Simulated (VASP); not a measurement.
Data:

```
CELL_PARAMETERS angstrom
      2.68588     0.00000     0.00000
      0.00000     2.68588     0.00000
      0.00000     0.00000     3.71297
ATOMIC_POSITIONS crystal
  Fe 0.00000 0.00000 0.00000
  Pt 0.50000 0.50000 0.50000
```
Starting moments (μB, in the order of the record's atoms Fe Pt): 2.9 0.3.

The numbers are results of PBEsol GGA, VASP's PBE PAW potentials (set 64) (plane waves; VASP 6.6.1), not measurements. Run with 480 eV cut-off, 16×16×12 Γ-centred mesh, first-order Methfessel-Paxton smearing of 0.10 eV, potentials Fe Pt.

Each row applies one change to this cell, which was relaxed at other settings and keeps the small stress of the first row; at a fixed cut-off the stress holds a Pulay part, so it need not integrate to ΔE exactly. Stress is in GPa, positive when the cell is compressed.

```
change                      ΔE (meV/atom)     σxx     σyy     σzz  largest shear component, with its sign (GPa)  largest force (eV/Å)  moment (μB)
--------------------------  -------------  ------  ------  ------  --------------------------------------------  --------------------  -----------
none                                  0.0    0.07    0.07    0.32                                          0.00                 0.000         3.20
isotropic strain of +0.5 %            1.8   -3.19   -3.19   -3.03                                          0.00                 0.000         3.24
isotropic strain of -0.5 %              …       …       …       …                                             …                     …            …
isotropic strain of +1.0 %            7.6   -6.26   -6.26   -6.16                                          0.00                 0.000         3.27
isotropic strain of -1.0 %            9.4    7.52    7.52    7.79                                          0.00                 0.000         3.14
isotropic strain of +1.5 %           17.3   -9.14   -9.14   -9.04                                          0.00                 0.000         3.29
isotropic strain of -1.5 %           21.3   11.91   11.91   12.03                                          0.00                 0.000         3.12
isotropic strain of +2.0 %           30.7  -11.81  -11.81  -11.66                                          0.00                 0.000         3.31
isotropic strain of -2.0 %           38.7   16.66   16.66   16.59                                          0.00                 0.000         3.09
isotropic strain of +2.5 %              …       …       …       …                                             …                     …            …
isotropic strain of -2.5 %           61.6   21.72   21.72   21.48                                          0.00                 0.000         3.07
isotropic strain of +3.0 %           67.8  -16.48  -16.48  -16.23                                          0.00                 0.000         3.36
isotropic strain of -3.0 %           90.4   27.12   27.12   26.72                                          0.00                 0.000         3.03
```

Q: Complete the blanks.

A: 
- isotropic strain of +2.5 %, ΔE (meV/atom): 47.6
- isotropic strain of +2.5 %, σxx: -14.25
- isotropic strain of +2.5 %, σyy: -14.25
- isotropic strain of +2.5 %, σzz: -14.05
- isotropic strain of +2.5 %, largest shear component, with its sign (GPa): 0.00
- isotropic strain of +2.5 %, largest force (eV/Å): 0.000
- isotropic strain of +2.5 %, moment (μB): 3.33
- isotropic strain of -0.5 %, ΔE (meV/atom): 2.4
- isotropic strain of -0.5 %, σxx: 3.59
- isotropic strain of -0.5 %, σyy: 3.59
- isotropic strain of -0.5 %, σzz: 3.90
- isotropic strain of -0.5 %, largest shear component, with its sign (GPa): 0.00
- isotropic strain of -0.5 %, largest force (eV/Å): 0.000
- isotropic strain of -0.5 %, moment (μB): 3.17

Failed runs are left out, and for metals the shear rows, which the mesh's noise covers.

The compound is FePt in the L1_0 structure. The spin order is the one that the start imposed; others were not tried in this run.
